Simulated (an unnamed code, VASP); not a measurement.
## Cross-check of SiC between VASP and the unnamed code

One calculation is typed for both programs; each brings its own data sets. How far apart do they land? The cell is generated by rule, not measured, and may not be a known phase. The cell is taken from a series of runs on this material, whose earlier steps may have relaxed, scaled, displaced or heated it; both programs get it as it stands.

Calculated with the unnamed code; plane waves, with VASP 6.6.1 beside it; LDA.

The structure was built from a prototype and need not be the compound's stable phase.

## Step 1: The starting structure

It takes space group Pmma (No. 51, orthorhombic). Conventional cell: a = 2.765 Å, b = 2.548 Å, c = 11.828 Å, α = 90.00°, β = 90.00°, γ = 90.00°. Nearest to Si lie 2 C at 1.87 Å and 4 Si at 2.45 to 2.55 Å. Nearest to Si lie 4 Si at 2.45 to 2.55 Å. Nearest to C lie 2 C at 1.52 Å and 2 Si at 1.87 Å. Nearest to C lie 4 C at 1.52 to 1.66 Å. Farther neighbours are not listed.

## Step 2: unnamed code: zone-centre phonons, LDA

The unnamed code runs on its PAW soft_1 files.

Second derivatives magnify differences that forces hide, and they need a tight electronic threshold.

Contents of input.yaml:

```yaml
crystal:
  lattice:
    - [2.547622835, 0.0, 0.0]
    - [0.0, 2.7645783242, 0.0]
    - [0.0, 0.0, 11.8280726264]
  atoms:
    - { symbol: Si, position: [0.0, 0.0, -0.0969723701] }
    - { symbol: Si, position: [0.5, 0.0, 0.0804506376] }
    - { symbol: Si, position: [0.5, 0.5, 0.2945493624] }
    - { symbol: Si, position: [0.0, 0.5, 0.4719723701] }
    - { symbol: C, position: [0.0, 0.0, 0.5784821194] }
    - { symbol: C, position: [0.5, 0.0, 0.6486641084] }
    - { symbol: C, position: [0.5, 0.5, 0.7263358916] }
    - { symbol: C, position: [0.0, 0.5, 0.7965178806] }
kpoints:
  mp_grid: { grid: [8, 8, 4] }
hamiltonian:
  xc: lda
  pseudopotentials: { kind: paw, paw: { folder: soft_1 }, xc_functional: pbe }
scf:
  occupations: { method: gaussian, width: 0.02 }
output:
  eigenvalues: true
phonons:
  method: dfpt
```

Run with:

```bash
$ dft run input.yaml --threads 8 --pin off --max-ram 20480MiB --backend cpu --events-out ev --progress --plain --runs-dir out
```

Numbers of over 12 decimals in the logs are rounded to 6 here.

Log:

```text
zone centre: on kpoints.mp_grid the ground state, and the responses unless they are solved on pairs of k-points, stand on 75 of the mesh's 256 k-points, reduced under 4 symmetry operations, with k and −k counted as one. Each operation leaves every solved displacement unchanged or reverses it
Engine: dft, aarch64-unknown-linux-gnu
Pseudopotentials: kind: paw
Pseudopotential: Si, paw, valence charge 4, recommended cutoff 420 eV (normal), soft_1/Si.paw
Pseudopotential: C, paw, valence charge 4, recommended cutoff 420 eV (normal), soft_1/C.paw
Functional definition: SPW92
  exchange = slater_x
  correlation = pw_c
Crystal: 8 atoms, lattice volume = 83.306 Å³
Basis set: ecut = 420 eV, 1655 PW (Γ), exchange–correlation on 36×40×160 points (8 copies of the dense FFT grid, shifted against one another)
Bands: 24, of which v1, the nominal top of the filled ones, is band 16 counted from 1 (15 counted from 0)
Symmetry: 8 space group operations
k-points: 75 of 256 (irreducible under 4 space group operations, time reversal used)
Non-local potential: Si, projectors of the file, l = 0: 2, l = 1: 2, l = 2: 1
Non-local potential: C, projectors of the file, l = 0: 2, l = 1: 2, l = 2: 1
PAW form: soft (Blöchl's): semilocal exchange-correlation on the pseudo side does not see the compensation charge
PAW frozen core: Si, regenerated for the run's functional, and the local potential with it (the file was generated under x = pbe(κ = 0.804, μ = 0.219515), c = pbe(β = 0.066725))
PAW frozen core: C, regenerated for the run's functional, and the local potential with it (the file was generated under x = pbe(κ = 0.804, μ = 0.219515), c = pbe(β = 0.066725))
PAW one-centre angular grid: Si, 110 points (default); XC on 64 Gauss nodes
PAW one-centre angular grid: C, 110 points (default); XC on 64 Gauss nodes
Initial density: superposition of atomic densities (chi_scale 0.1, normalization cell, long waves of neutral atoms (reshape's long-wave potential 4.25 eV rms, cloud 1.87 Å wide))
Initial wavefunctions: pseudopotential atomic-orbital guess
Functional: x = slater, c = lda
SCF iter   1: F=—  HF=-3405.433767 eV  |F-HF|=—  |Δ(HF+E_count)|=         —  Δρ=8.97e-2  dr2=9.64e0  ethr=3.10e-3  ⟨swp⟩=7.0  Hψ=10398  notcnv=0
preconditioner: auto → Kerker (q_TF=auto, 2.326 Å⁻¹)  [metal: Δε(μ)=0.006 eV  Ē_g=11.643 eV  σ=0.020 eV  W_gap=0.17  n_scr=10 (ndim 8)  ℏωp=23.0 eV  f_vac=0.000  D(μ)=3.46/eV (n_scr^D=30)]
SCF iter   2: F=—  HF=-3403.677354 eV  |F-HF|=—  |Δ(HF+E_count)|=    1.76e0  Δρ=4.02e-2  dr2=1.40e0  ethr=3.10e-3  ⟨swp⟩=2.9  Hψ=4217  notcnv=0  defer=212
preconditioner: auto → none  [insulator: Δε(μ)=0.035 eV  Ē_g=11.359 eV  σ=0.020 eV  W_gap=0.79  n_scr=10 (ndim 8)  ℏωp=23.0 eV  f_vac=0.000  D(μ)=1.36/eV (n_scr^D=6)  ε∞_Penn≈5.1]
SCF iter   3: F=—  HF=-3403.267855 eV  |F-HF|=—  |Δ(HF+E_count)|=   4.09e-1  Δρ=8.73e-3  dr2=1.45e-1  ethr=3.10e-3  ⟨swp⟩=2.4  Hψ=3475  notcnv=0  defer=218
SCF iter   4: F=—  HF=-3403.250048 eV  |F-HF|=—  |Δ(HF+E_count)|=   1.78e-2  Δρ=4.10e-3  dr2=9.09e-2  ethr=4.54e-4  ⟨swp⟩=3.0  Hψ=3183  notcnv=0  defer=229
SCF iter   5: F=—  HF=-3403.236088 eV  |F-HF|=—  |Δ(HF+E_count)|=   1.40e-2  Δρ=1.20e-3  dr2=8.20e-4  ethr=2.84e-4  ⟨swp⟩=2.4  Hψ=2453  notcnv=0  defer=230
SCF iter   6: F=—  HF=-3403.236126 eV  |F-HF|=—  |Δ(HF+E_count)|=   3.81e-5  Δρ=3.27e-4  dr2=4.79e-5  ethr=2.56e-6  ⟨swp⟩=2.2  Hψ=2469  notcnv=0  defer=233
SCF iter   7: F=—  HF=-3403.236140 eV  |F-HF|=—  |Δ(HF+E_count)|=   1.34e-5  Δρ=4.31e-5  dr2=2.23e-6  ethr=1.50e-7  ⟨swp⟩=2.6  Hψ=2812  notcnv=0  defer=233
SCF iter   8: F=—  HF=-3403.236139 eV  |F-HF|=—  |Δ(HF+E_count)|=   9.45e-7  Δρ=9.74e-6  dr2=7.32e-8  ethr=6.96e-9  ⟨swp⟩=2.6  Hψ=2735  notcnv=0  defer=233
SCF iter   9: F=—  HF=-3403.236139 eV  |F-HF|=—  |Δ(HF+E_count)|=   6.08e-9  Δρ=1.70e-6  dr2=2.67e-9  ethr=2.29e-10  ⟨swp⟩=2.1  Hψ=2352  notcnv=0  defer=233
SCF iter  10: F=—  HF=-3403.236139 eV  |F-HF|=—  |Δ(HF+E_count)|=  3.84e-10  Δρ=3.10e-7  dr2=6.67e-11  ethr=8.35e-12  ⟨swp⟩=2.1  Hψ=2390  notcnv=0  defer=233
SCF iter  11: F=-3403.236139 eV  HF=-3403.236139 eV  |F-HF|=1.36e-12  |Δ(HF+E_count)|=  9.09e-13  Δρ=6.07e-8  dr2=1.67e-12  ethr=1.00e-12  ⟨swp⟩=13.3  Hψ=11216  notcnv=0
SCF 1 converged in 11 iterations: F = -3403.236139 eV  dr2 = 1.67e-12
  greatest PAW one-centre occupation: 0.684 electrons in one spin orbital (limit 2), on the Si atom at site 2 (counted from 0), in its partial waves of l = 0
DFPT response loops at Γ: preconditioner auto → Kerker (q_TF=auto, 2.326 Å⁻¹) (partly filled bands, converged f_vac=0.000); β = 1.00, the filter's whole step (`scf.mixing.beta` (0.50) is not read by the response loops under this deck's `scf.mixing.preconditioner`; to damp them name `kerker` or `kerker_dos`, under which they read `scf.mixing.beta`, and type it under 1.00, their step now; both keys bind the ground state too); Broyden in place of MSR1
SCF converged after 11 iterations
Free energy (F): -3403.236139 eV
Harris-Foulkes:  -3403.236139 eV  (|F-HF|=1.36e-12)
Internal energy: -3403.235776 eV  (E = F + TS)
E sigma→0 (E₀):  -3403.235957 eV
Entropy (-TS):   -0.000363 eV (-0.045 meV/atom)
Fermi energy:    10.710164 eV
--- Per-component energies (eV) ---
  E_band       = 104.730125
  E_kinetic    = 525.937224
  E_local      = -1654.292137  (includes V_loc(G=0)·N_el)
  E_nonlocal   = 191.013862
  E_hartree    = 757.109373
  E_xc         = -417.242792
  E_vxc        = -431.507809  (∫ρ·V_xc dr)
  E_paw        = -2308.246514  (= ΣΔE_a)
  E_vpaw       = -40.639975  (= ΣTr[D̂ρ^β])
  E_aug_tail   = 0.000213  (compensation charges beyond the density's cutoff)
  E_ewald      = -498.103657
  E_core_change = 0.588653  (= ΣΔE_core)
  E_smearing   = -0.000363  (= −TS)
  E_closure    = -0.000000  (closes the sum)
  Σ components = -3403.236139   (vs F -3403.236139, Δ=0.00e0)
--- Band table (eV; the first three rows and the last of 75) ---
  k-point 0: bands = [... 12 lower, 8.1276, 11.4573, 12.7073, 12.7237, 14.7594, 14.8224, 15.2466, 15.5641, ... 4 higher]
  k-point 1: bands = [... 12 lower, 8.9428, 11.4586, 12.3256, 12.7870, 14.5092, 15.0852, 15.2331, 15.6491, ... 4 higher]
  k-point 2: bands = [... 12 lower, 9.4753, 11.4601, 11.9747, 12.7937, 14.4457, 14.9932, 15.3798, 15.6906, ... 4 higher]
  k-point 74: bands = [... 12 lower, 6.6992, 6.6992, 8.4323, 8.4323, 10.6874, 10.6874, 11.7008, 11.7008, ... 4 higher]
--- Phonons (Γ-DFPT): 12 representative perturbations + reference, on 75 of 256 k-points (Σ response iterations 37) ---
  k mesh reduced under 4 symmetry operations, with k and −k counted as one. Each operation leaves every solved displacement unchanged or reverses it
  ASR residual: 2.633e-5 → 0.000e0 eV/Å²; symmetrization residual: 5.023e-7 eV/Å²
  ASR residual per site (eV/Å²): 6.88e-6 1.87e-5 1.87e-5 6.88e-6 2.63e-5 2.56e-5 2.56e-5 2.63e-5
  Γ frequencies (cm⁻¹): 0.00 0.00 0.00 34.91 70.12 75.28 81.40 217.35 218.35 224.40 270.27 308.43 439.20 469.52 562.97 611.67 626.92 776.54 795.94 866.03 1101.88 1113.08 1125.08 1172.39
  non-analytic LO–TO correction: not included (Born effective charges unavailable; polar crystals: no LO–TO splitting at Γ)
```

Wall time 37 s (8 threads of Arm Neoverse N1, shared host); peak memory 0.9 GiB.

In the SCF lines HF is the Harris–Foulkes energy and dr2 the Hartree energy of the density residual, in eV; the loop may stop once dr2 is under the threshold and the program's other checks hold. Hψ counts applications of the Hamiltonian.

[end of part 1 of 3]

[Lines on the potential files, build, host, timing and source positions are cut from VASP's logs without a mark.]

[Logs are printed without paths, hosts, clocks, repeated set-up lines and the standing remarks that a program may print on its own settings, such as how far it seeks lower states.]

[Hosts, paths, dates, database ids (printed as entryN), source tags and the programs' standing remarks are cut or masked in the printed files.]

[VASP runs that did not converge can be left out without a line of their own.]
